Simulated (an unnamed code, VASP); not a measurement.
# Cross-check of Ga2O3 between VASP and the unnamed code, part 2 of 2

One calculation is typed for both programs; each brings its own data sets. How far apart do they land? The cell is generated by rule, not measured, and may not be a known phase. The cell is taken from a series of runs on this material, whose earlier steps may have relaxed, scaled, displaced or heated it; both programs get it as it stands.

VASP 6.6.1 and the unnamed code.

So far: Starting point; the unnamed code: relaxation of cell and atoms, LDA.

## (3) VASP: relaxation of cell and atoms, LDA

Level of this step: LDA; plane waves and PAW (O, Ga_d); invented cell (VASP).

The same cell, functional (in two slightly different forms) and mesh now go to VASP, with its own data sets.

Lines of VASP's logs that name or quote its potential files are left out.

Input file INCAR:

```
SYSTEM = Ga2O3
PREC = Accurate
ENCUT = 600
EDIFF = 1E-07
NELM = 120
ISMEAR = 0
SIGMA = 0.01
LREAL = .FALSE.
ALGO = Normal
GGA = CA
NBANDS = 54
LORBIT = 11
LWAVE = .FALSE.
LCHARG = .FALSE.
ISIF = 3
IBRION = 2
NSW = 80
EDIFFG = -0.005
LASPH = .TRUE.
GGA_COMPAT = .FALSE.
NELMIN = 4
EFERMI = MIDGAP
KPAR = 2
```

Input file POSCAR:

```
Ga2O3
1.0
    2.4749370000      1.4289050000      4.4354240000
   -2.4749370000      1.4289050000      4.4354240000
    0.0000000000     -2.8578110000      4.4354240000
O Ga
6 4
Direct
    0.5527781661      0.9472217419      0.2499998665
    0.2499999299      0.5527781421      0.9472217025
    0.9472217659      0.2499999781      0.5527780305
    0.4472218002      0.0527782245      0.7499997499
    0.7500000364      0.4472218243      0.0527779139
    0.0527782004      0.7499999883      0.4472215859
    0.3557735444      0.3557735444      0.3557734199
    0.1442264388      0.1442264388      0.1442263883
    0.6442264971      0.6442264971      0.6442262717
    0.8557736027      0.8557736027      0.8557733033
```

Input file KPOINTS:

```
Automatic mesh
0
Gamma
6 6 6
0 0 0
```

PAW data sets: O and Ga_d (LDA family, release 64).

The run is started by

```
$ mpirun -np 2 vasp_std
```

Numbers of over 12 decimals in the logs are rounded to 6 here.

What it wrote:

```text
[banner, memory and clock lines left out]
running    2 mpi-ranks, on    1 nodes
 distrk:  each k-point on    1 cores,    2 groups
 distr:  one band on    1 cores,    1 groups

 POSCAR found type information on POSCAR O Ga
 POSCAR found :  2 types and      10 ions
 LDA part: xc-table for (Slater(with rela. corr.)+CA(PZ))
 , standard interpolation
 POSCAR, INCAR and KPOINTS ok, starting setup
 FFT: planning ... GRIDC
 FFT: planning ... GRID_SOFT
 FFT: planning ... GRID
 WAVECAR not read
 entering main loop
       N       E                     dE             d eps       ncg     rms          rms(c)
DAV:   1     0.127182263664E+04    0.12718E+04   -0.43721E+04  4164   0.336E+03
DAV:   2     0.211549232366E+03   -0.10603E+04   -0.99836E+03  3472   0.884E+02
DAV:   3    -0.548609331824E+02   -0.26641E+03   -0.25931E+03  4012   0.282E+02
DAV:   4    -0.759731655647E+02   -0.21112E+02   -0.20890E+02  4286   0.855E+01
DAV:   5    -0.767500552928E+02   -0.77689E+00   -0.77516E+00  4586   0.168E+01    0.167E+01
DAV:   6    -0.683616817804E+02    0.83884E+01   -0.28605E+01  6212   0.621E+01    0.450E+00
DAV:   7    -0.684123735794E+02   -0.50692E-01   -0.30282E+00  3902   0.981E+00    0.313E+00
DAV:   8    -0.683168560097E+02    0.95518E-01   -0.54458E-01  5066   0.560E+00    0.132E+00
DAV:   9    -0.682830194942E+02    0.33837E-01   -0.19563E-01  5502   0.496E+00    0.162E-01
DAV:  10    -0.682835379994E+02   -0.51851E-03   -0.12362E-02  4882   0.110E+00    0.576E-02
DAV:  11    -0.682835347033E+02    0.32962E-05   -0.14858E-03  4596   0.497E-01    0.216E-02
DAV:  12    -0.682835510895E+02   -0.16386E-04   -0.24572E-04  4148   0.129E-01    0.157E-02
DAV:  13    -0.682835496863E+02    0.14032E-05   -0.28035E-05  4972   0.308E-02    0.223E-03
DAV:  14    -0.682835497141E+02   -0.27771E-07   -0.18316E-06  3912   0.873E-03    0.166E-03
DAV:  15    -0.682835495833E+02    0.13082E-06   -0.29230E-07  3432   0.114E-02    0.819E-04
DAV:  16    -0.682835495736E+02    0.97007E-08   -0.11585E-07  2330   0.487E-03
   1 F= -.68283550E+02 E0= -.68283550E+02  d E =-.682835E+02
[...]
2 F= -.68283432E+02 E0= -.68283432E+02  d E =0.117651E-03
[...]
3 F= -.68286971E+02 E0= -.68286971E+02  d E =-.342179E-02
[...]
4 F= -.68286971E+02 E0= -.68286971E+02  d E =-.342123E-02
 curvature:  -0.25 expect dE=-0.165E-04 dE for cont linesearch -0.815E-06
 ZBRENT: accuracy reached
 trial: gam=-0.01064 g(F)=  0.633E-04 g(S)=  0.382E-05 ort = 0.214E-03 (trialstep = 0.897E+00)
 search vector abs. value=  0.641E-04
 bond charge predicted
       N       E                     dE             d eps       ncg     rms          rms(c)
DAV:   1    -0.682869649837E+02    0.58413E-05   -0.13026E-02  3588   0.559E-01    0.255E-02
DAV:   2    -0.682870051651E+02   -0.40181E-04   -0.52604E-04  4652   0.146E-01    0.135E-02
DAV:   3    -0.682870028369E+02    0.23282E-05   -0.21393E-05  4726   0.298E-02    0.718E-03
DAV:   4    -0.682870016634E+02    0.11734E-05   -0.27941E-06  5670   0.197E-02    0.163E-03
DAV:   5    -0.682870017125E+02   -0.49085E-07   -0.11422E-06  3778   0.715E-03    0.803E-04
DAV:   6    -0.682870016990E+02    0.13559E-07   -0.46479E-08  2274   0.207E-03
   5 F= -.68287002E+02 E0= -.68287002E+02  d E =-.308936E-04
 trial-energy change:   -0.000031  1 .order   -0.000030   -0.000058   -0.000003
 step:   0.9433(harm=  0.9433)  dis= 0.00061  next Energy=   -68.287001 (dE=-0.306E-04)
 reached required accuracy - stopping structural energy minimisation
```

Parts of OUTCAR (step 3):

```text
ion  position               nearest neighbor table
   1  0.553  0.947  0.250-   9 1.91  10 1.91   8 2.06   7 2.06
   2  0.250  0.553  0.947-  10 1.91   9 1.91   8 2.06   7 2.06
   3  0.947  0.250  0.553-  10 1.91   9 1.91   8 2.06   7 2.06
   4  0.447  0.053  0.750-   7 1.91   8 1.91   9 2.06  10 2.06
   5  0.750  0.447  0.053-   7 1.91   8 1.91   9 2.06  10 2.06
   6  0.053  0.750  0.447-   8 1.91   7 1.91   9 2.06  10 2.06
   7  0.356  0.356  0.356-   4 1.91   6 1.91   5 1.91   3 2.06   2 2.06   1 2.06   8 2.81   9 2.92
                             9 2.92   9 2.92
   8  0.144  0.144  0.144-   6 1.91   5 1.91   4 1.91   2 2.06   3 2.06   1 2.06   7 2.81  10 2.92
                            10 2.92  10 2.92
   9  0.644  0.644  0.644-   1 1.91   3 1.91   2 1.91   5 2.06   6 2.06   4 2.06  10 2.81   7 2.92
                             7 2.92   7 2.92
  10  0.856  0.856  0.856-   3 1.91   2 1.91   1 1.91   5 2.06   6 2.06   4 2.06   9 2.81   8 2.92
                             8 2.92   8 2.92

  LATTYP: Found a trigonal (rhomboedric) cell.
 ALAT       =     5.2763688947
 COS(alpha) =     0.5599642216

 Subroutine GETGRP returns: Found 12 space group operations
 (whereof  6 operations were pure point group operations)

The static configuration has the point symmetry S_6 .
 The point group associated with its full space group is D_3d.

 Found     32 irreducible k-points:

   k-points           NKPTS =     32   k-points in BZ     NKDIM =     32   number of bands    NBANDS=     54

   dimension x,y,z NGX =    42 NGY =   42 NGZ =   42
   dimension x,y,z NGXF=    84 NGYF=   84 NGZF=   84

   ENCUT  =  600.0 eV  44.10 Ry    6.64 a.u.  10.54 10.54 10.54*2*pi/ulx,y,z

   NELECT =      88.0000    total number of electrons

 k-points in reciprocal lattice and weights: Automatic mesh
   0.00000000  0.00000000  0.00000000       0.005
   0.16666667 -0.00000000  0.00000000       0.028
   0.33333333  0.00000000  0.00000000       0.028
   0.50000000  0.00000000  0.00000000       0.014
   0.16666667  0.16666667  0.00000000       0.028
   0.33333333  0.16666667  0.00000000       0.056
   0.50000000  0.16666667  0.00000000       0.056
  -0.33333333  0.16666667 -0.00000000       0.056
  -0.16666667  0.16666667  0.00000000       0.028
[...]
-0.33333333  0.50000000  0.33333333       0.028
   0.50000000  0.50000000  0.50000000       0.005

 average (electrostatic) potential at core
       1 -70.0162       2 -70.0162       3 -70.0162       4 -70.0162       5 -70.0162
       6 -70.0162       7 -64.4608       8 -64.4608       9 -64.4608      10 -64.4608

 E-fermi :   5.9645

 k-point     1 :       0.0000    0.0000    0.0000
  band No.  band energies     occupation
    ...
     40       4.1111      2.00000
     41       4.1496      2.00000
     42       4.1496      2.00000
     43       4.1982      2.00000
     44       4.1982      2.00000
     45       7.4564      0.00000
     46      11.1538      0.00000
     47      11.2226      0.00000
     48      13.3308      0.00000
     49      14.6684      0.00000
    ...

 k-point     2 :       0.1667   -0.0000    0.0000
  band No.  band energies     occupation
    ...
     40       3.8981      2.00000
     41       3.9255      2.00000
     42       4.0165      2.00000
     43       4.2718      2.00000
     44       4.3932      2.00000
     45       8.2808      0.00000
     46      11.0611      0.00000
     47      11.6036      0.00000
     48      12.9693      0.00000
     49      13.8082      0.00000
    ...

 k-point     3 :       0.3333    0.0000    0.0000
  band No.  band energies     occupation
    ...
     40       3.4950      2.00000
     41       3.7161      2.00000
     42       3.7943      2.00000
     43       4.2685      2.00000
     44       4.4140      2.00000
     45       9.7441      0.00000
     46      10.9449      0.00000
     47      11.6246      0.00000
     48      12.2379      0.00000
     49      13.6609      0.00000
    ...

  Total        0.0053093      0.0053093      0.0067648      0.0000000     -0.0000000      0.0000000
  in kB        0.0897840      0.0897840      0.1143987      0.0000000     -0.0000000      0.0000000
  external PRESSURE =       0.0979889 kB  Pullay stress =       0.0000000 kB

  energy-cutoff  :      600.00
  volume of cell :       94.74
      direct lattice vectors                 reciprocal lattice vectors
     2.481096880  1.432461406  4.442910140     0.201523771  0.116349821  0.075025909
    -2.481096880  1.432461406  4.442910140    -0.201523771  0.116349821  0.075025909
     0.000000000 -2.864923815  4.442910140     0.000000000 -0.232699641  0.075025883

 POSITION                                       TOTAL-FORCE (eV/Angst)
 -----------------------------------------------------------------------------------
     -0.97982      1.43246      7.77509        -0.001390      0.000000      0.000000
     -0.75064     -1.56478      7.77509         0.000695     -0.001204      0.000000
      1.73046      0.13232      7.77509         0.000695      0.001204     -0.000000
      0.97982     -1.43246      5.55364         0.001390      0.000000      0.000000
      0.75064      1.56478      5.55364        -0.000695      0.001204     -0.000000
     -1.73046     -0.13232      5.55364        -0.000695     -0.001204      0.000000
      0.00000     -0.00000      4.74129        -0.000000     -0.000000      0.001220
      0.00000     -0.00000      1.92307        -0.000000      0.000000     -0.001220
      0.00000     -0.00000      8.58744         0.000000      0.000000     -0.001220
      0.00000     -0.00000     11.40566        -0.000000     -0.000000      0.001220
 -----------------------------------------------------------------------------------
    total drift:                               -0.000070     -0.002955      0.004611

  FREE ENERGIE OF THE ION-ELECTRON SYSTEM (eV)
  ---------------------------------------------------
  free  energy   TOTEN  =       -68.2870016990 eV

  energy  without entropy=      -68.2870016990  energy(sigma->0) =      -68.28700170

 reached required accuracy - stopping structural energy minimisation

 total charge
# of ion       s       p       d       tot
------------------------------------------
    1        1.543   3.510   0.000   5.053
    2        1.543   3.510   0.000   5.053
    3        1.543   3.510   0.000   5.053
    4        1.543   3.510   0.000   5.053
    5        1.543   3.510   0.000   5.053
    6        1.543   3.510   0.000   5.053
    7        0.686   0.774  10.275  11.734
    8        0.686   0.774  10.275  11.734
    9        0.686   0.774  10.275  11.734
   10        0.686   0.774  10.275  11.734
--------------------------------------------------
tot         12.000  24.152  41.100  77.253

[... 3 further parts left out ...]
```

The run keeps the 12 symmetry operations of its start, so it cannot find a distortion of lower symmetry.

## (4) Side by side

Known differences besides the potentials themselves: the two LDA forms differ slightly; fixed occupations in the unnamed code, narrow Gaussian smearing in VASP; the cutoff is 420 eV in the unnamed code and 600 eV in VASP; VASP's log shows a relativistic correction to its local exchange, the unnamed code's none; the unnamed code adds a Pulay correction to the stress that steers its cell, VASP none. Total energies have different zeros and are not compared.

The two programs side by side:

```
                                         quantity  unnamed  VASP  difference
                                      volume (Å³)   94.11  94.74     -0.66 %
edge a after relaxation, in the typed setting (Å)   5.276  5.287     -0.19 %
```

## (5) Summary of results

| Item | Value |
| --- | --- |
| difference in volume (relaxation of cell and atoms, LDA) | -0.66 % |

What this shows: The difference in volume is -0.66 % (relaxation of cell and atoms, LDA), within the 1.2 % picked in this series as the mark of a large difference, as far as the stopping tolerances let one tell. 1 further pair of this series is not shown here. Such differences can come from data sets, numerical settings and the points named under the comparisons, not from the functional's error against experiment.

[Lines on the potential files, build, host, timing and source positions are cut from VASP's logs without a mark.]

[Logs are printed without paths, hosts, clocks, repeated set-up lines and the standing remarks that a program may print on its own settings, such as how far it seeks lower states.]

[Hosts, paths, dates, database ids (printed as entryN), source tags and the programs' standing remarks are cut or masked in the printed files.]

[VASP runs that did not converge can be left out without a line of their own.]
